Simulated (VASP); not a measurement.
Calculation: PBE GGA, VASP's PBE PAW potentials (set 64) (plane waves; VASP).

The input files of a VASP run:

**POSCAR**
```
Yb
1
    0.0000000000     2.7114732558     2.7114732558
    2.7114732558     0.0000000000     2.7114732558
    2.7114732558     2.7114732558     0.0000000000
Yb
1
Direct
  0.0000000000   0.0000000000   0.0000000000
```

INCAR:
```
ALGO = Normal
EDIFF = 1E-8
EDIFFG = -0.001
ENCUT = 400
GGA = PE
IBRION = 1
ISIF = 2
ISMEAR = 0
LASPH = .TRUE.
LCHARG = .FALSE.
LMAXMIX = 6
LREAL = .FALSE.
LWAVE = .FALSE.
NELM = 100
NSW = 30
PREC = Accurate
SIGMA = 0.05
SYSTEM = Yb
```

### KPOINTS
```
K-points
0
Gamma
  8 8 8
0 0 0
```

POTCAR, in this order: Yb_2 (PBE.64 set). Program: vasp_std.

The resulting files:

File OUTCAR:
```
 ion  position               nearest neighbor table
   1  0.000  0.000  0.000-
  LATTYP: Found a face centered cubic cell.
 ALAT       =     5.4229465116
 Subroutine PRICEL returns:
 Original cell was already a primitive cell.
 Subroutine GETGRP returns: Found 48 space group operations
The static configuration has the point symmetry O_h .
The dynamic configuration has the point symmetry O_h .
 Subroutine INISYM returns: Found 48 space group operations
 Subroutine IBZKPT returns following result:
 Found     29 irreducible k-points:

 Following reciprocal coordinates:
            Coordinates               Weight
  0.000000  0.000000  0.000000      1.000000
  0.125000  0.000000  0.000000      8.000000
  0.250000  0.000000  0.000000      8.000000
  0.375000  0.000000  0.000000      8.000000
  0.500000  0.000000  0.000000      4.000000
  0.125000  0.125000  0.000000      6.000000
  0.250000  0.125000  0.000000     24.000000
  0.375000  0.125000  0.000000     24.000000
  0.500000  0.125000  0.000000     24.000000
 -0.375000  0.125000  0.000000     24.000000
 -0.250000  0.125000  0.000000     24.000000
 -0.125000  0.125000  0.000000     12.000000
  0.250000  0.250000  0.000000      6.000000
  0.375000  0.250000  0.000000     24.000000
  0.500000  0.250000  0.000000     24.000000
 -0.375000  0.250000  0.000000     24.000000
 -0.250000  0.250000  0.000000     12.000000
  0.375000  0.375000  0.000000      6.000000
  0.500000  0.375000  0.000000     24.000000
 -0.375000  0.375000  0.000000     12.000000
  0.500000  0.500000  0.000000      3.000000
  0.375000  0.250000  0.125000     24.000000
  0.500000  0.250000  0.125000     48.000000
 -0.375000  0.250000  0.125000     24.000000
  0.500000  0.375000  0.125000     24.000000
...
```

File OSZICAR:
```
       N       E                     dE             d eps       ncg     rms          rms(c)
DAV:   1     0.198468470418E+01    0.19847E+01   -0.37299E+03   496   0.687E+02
DAV:   2    -0.143763540977E+01   -0.34223E+01   -0.33794E+01   584   0.437E+01
DAV:   3    -0.146146413502E+01   -0.23829E-01   -0.23828E-01   672   0.407E+00
DAV:   4    -0.146151356278E+01   -0.49428E-04   -0.49428E-04   648   0.149E-01
DAV:   5    -0.146151358395E+01   -0.21168E-07   -0.21043E-07   624   0.328E-03    0.773E+00
DAV:   6    -0.146996242001E+01   -0.84488E-02   -0.11053E-03   600   0.311E-01    0.463E+00
DAV:   7    -0.147476558142E+01   -0.48032E-02   -0.23736E-03   560   0.482E-01    0.513E-02
DAV:   8    -0.147477113711E+01   -0.55557E-05   -0.54104E-05   536   0.724E-02    0.159E-02
DAV:   9    -0.147477304082E+01   -0.19037E-05   -0.58257E-06   592   0.243E-02    0.337E-03
DAV:  10    -0.147477209639E+01    0.94443E-06   -0.22794E-06   480   0.120E-02    0.245E-03
DAV:  11    -0.147477215703E+01   -0.60641E-07   -0.83394E-08   576   0.257E-03    0.465E-04
DAV:  12    -0.147477223444E+01   -0.77411E-07   -0.94378E-09   352   0.852E-04    0.451E-05
DAV:  13    -0.147477223337E+01    0.10701E-08   -0.81633E-10   240   0.271E-04
   1 F= -.14747722E+01 E0= -.14742083E+01  d E =-.147477E+01
```

### OUTCAR
```
------------------------ aborting loop because EDIFF is reached ----------------------------------------
  FORCE on cell =-STRESS in cart. coord.  units (eV):
  Direction    XX          YY          ZZ          XY          YZ          ZX
  --------------------------------------------------------------------------------------
  Total        0.0030857      0.0030857      0.0030857      0.0000000      0.0000000     -0.0000000
  in kB        0.1239987      0.1239987      0.1239987      0.0000000      0.0000000     -0.0000000
  external PRESSURE =       0.1239987 kB  Pullay stress =       0.0000000 kB
  volume of cell :       39.87
      direct lattice vectors                 reciprocal lattice vectors
     0.000000000  2.711473256  2.711473256    -0.184401598  0.184401598  0.184401598
     2.711473256  0.000000000  2.711473256     0.184401598 -0.184401598  0.184401598
     2.711473256  2.711473256  0.000000000     0.184401598  0.184401598 -0.184401598
 POSITION                                       TOTAL-FORCE (eV/Angst)
 -----------------------------------------------------------------------------------
      0.00000      0.00000      0.00000         0.000000      0.000000      0.000000
 -----------------------------------------------------------------------------------
    total drift:                               -0.000000      0.000000     -0.000000
  FREE ENERGIE OF THE ION-ELECTRON SYSTEM (eV)
  ---------------------------------------------------
  free  energy   TOTEN  =        -1.4747722334 eV

  energy  without entropy=       -1.4736444223  energy(sigma->0) =       -1.47420833

 reached required accuracy - stopping structural energy minimisation
```
(Selected blocks of OUTCAR.)

The 4f electrons are frozen in the core of the lanthanide potential, so the 4f bands are missing. Yb is treated as divalent, with a full 4f shell that carries no moment.

The crystal is elemental Yb, a metal, in the fcc structure. It was relaxed first. The start is the result of an earlier pass.
